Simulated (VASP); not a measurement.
Data:

```yaml
crystal:
  lattice:
    - [0.00000, 2.64048, 2.64048]
    - [2.75050, 0.00000, 2.64048]
    - [2.75050, 2.64048, 0.00000]
  atoms:
    - { symbol: Ga, position: [0.00000, 0.00000, 0.00000] }
    - { symbol: P, position: [0.25000, 0.25000, 0.25000] }
```

The numbers are results of PBE GGA, VASP's PBE PAW potentials (set 64) (plane waves; VASP), not measurements. Run with 480 eV cut-off, 8×8×8 Γ-centred mesh, Gaussian smearing of 0.050 eV, potentials Ga_d P.

**Question.** Give the stress tensor in GPa (positive for a compressed cell).

**Answer.** 
```
5.53  0.00  0.00
0.00  8.78  0.00
0.00  0.00  8.78
```
The pressure is its mean diagonal, 7.70 GPa.

The compound is GaP in the zinc blende structure. This cell was strained or had an atom moved on purpose.
